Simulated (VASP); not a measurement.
Level of theory: PBEsol GGA, VASP's PBE PAW potentials (set 64) (plane waves; VASP 6.6.1).

The input files of a VASP run:

POSCAR:
```
Pm
1
    0.0000000000     2.5314295988     2.5314295988
    2.5314295988    -0.0000000000     2.5314295988
    2.5314295988     2.5314295988     0.0000000000
Pm
1
Direct
  0.0000000000   0.0000000000   1.0000000000
```

### INCAR
```
SYSTEM = Pm
PREC = Accurate; ENCUT = 400; LREAL = .FALSE.
LASPH = .TRUE.; ICHARG = 11
EDIFF = 1E-7; NELM = 100; ALGO = Normal
LMAXMIX = 6
ISMEAR = 0; SIGMA = 0.05
GGA = PS
LWAVE = .FALSE.; LCHARG = .FALSE.; LORBIT = 11
```

**KPOINTS**
```
k-points along high-symmetry lines
15
Line-mode
Reciprocal
  0.000000   0.000000   0.000000 ! GAMMA
  0.500000   0.000000   0.500000 ! X

  0.500000   0.000000   0.500000 ! X
  0.625000   0.250000   0.625000 ! U

  0.375000   0.375000   0.750000 ! K
  0.000000   0.000000   0.000000 ! GAMMA

  0.000000   0.000000   0.000000 ! GAMMA
  0.500000   0.500000   0.500000 ! L

  0.500000   0.500000   0.500000 ! L
  0.500000   0.250000   0.750000 ! W

  0.500000   0.250000   0.750000 ! W
  0.500000   0.000000   0.500000 ! X
```

POTCAR, in this order: Pm_3 (PBE.64 set). Program: vasp_std. Read from the step before: CHGCAR.

The run wrote:

### OSZICAR
```
       N       E                     dE             d eps       ncg     rms          rms(c)
DAV:   1     0.148029832540E+02    0.14803E+02   -0.44889E+03  1636   0.831E+02
DAV:   2    -0.604014505585E+01   -0.20843E+02   -0.20218E+02  2040   0.136E+02
DAV:   3    -0.641263193059E+01   -0.37249E+00   -0.36878E+00  2147   0.148E+01
DAV:   4    -0.641437216821E+01   -0.17402E-02   -0.17372E-02  2224   0.959E-01
DAV:   5    -0.641438486301E+01   -0.12695E-04   -0.12691E-04  2043   0.535E-02
DAV:   6    -0.641438497641E+01   -0.11341E-06   -0.11348E-06  2189   0.428E-03
DAV:   7    -0.641438497826E+01   -0.18423E-08   -0.20158E-08  1909   0.368E-04
   1 F= -.64143850E+01 E0= -.64140528E+01  d E =-.664277E-03
```

### OUTCAR
```
 val. band max:        3.3754713212   @ k =   0.2143   0.0000   0.2143

 cond. band min:       3.3905073236   @ k =   0.5000   0.3036   0.6964



 k-point     1 :       0.0000    0.0000    0.0000
  band No.  band energies     occupation
      1     -36.0375      2.00000
      2     -15.7403      2.00000
      3     -15.7403      2.00000
      4     -15.7403      2.00000
      5      -0.8771      2.00000
      6       4.9186      0.00000
      7       4.9186      0.00000
      8       4.9186      0.00000
      9       7.4097      0.00000

 k-point     2 :       0.0357    0.0000    0.0357
  band No.  band energies     occupation
      1     -36.0353      2.00000
      2     -15.7562      2.00000
      3     -15.7457      2.00000
      4     -15.7457      2.00000
      5      -0.8240      2.00000
      6       4.8511      0.00000
      7       4.9514      0.00000
      8       4.9514      0.00000
      9       7.3255      0.00000

 k-point     3 :       0.0714    0.0000    0.0714
  band No.  band energies     occupation
      1     -36.0287      2.00000
      2     -15.8025      2.00000
      3     -15.7615      2.00000
      4     -15.7615      2.00000
      5      -0.6674      2.00000
      6       4.6626      0.00000
      7       5.0496      0.00000
      8       5.0496      0.00000
      9       7.0691      0.00000

 k-point     4 :       0.1071    0.0000    0.1071
  band No.  band energies     occupation
      1     -36.0182      2.00000
      2     -15.8759      2.00000
      3     -15.7867      2.00000
      4     -15.7867      2.00000
      5      -0.4158      2.00000
      6       4.3869      0.00000
      7       5.2124      0.00000
      8       5.2124      0.00000
      9       6.6919      0.00000

 k-point     5 :       0.1429    0.0000    0.1429
  band No.  band energies     occupation
      1     -36.0041      2.00000
      2     -15.9708      2.00000
      3     -15.8202      2.00000
      4     -15.8202      2.00000
...
```

The 4f electrons are frozen in the core of the lanthanide potential, so 4f levels and their magnetism are missing. The run gives a metal: band 6 is filled at some k-points and empty at others, so the two band edges printed are only the sampled levels next to this run's Fermi level, not the edges of a gap. That Fermi level comes from filling the k-points of the path alone, so it and the occupations can differ from those of a full k-mesh. The density is held fixed in this step, so its total energy and stress have no physical meaning.

The structure was generated: Pm was put into the fcc type (Fm-3m), which need not be its known phase. It was relaxed first.
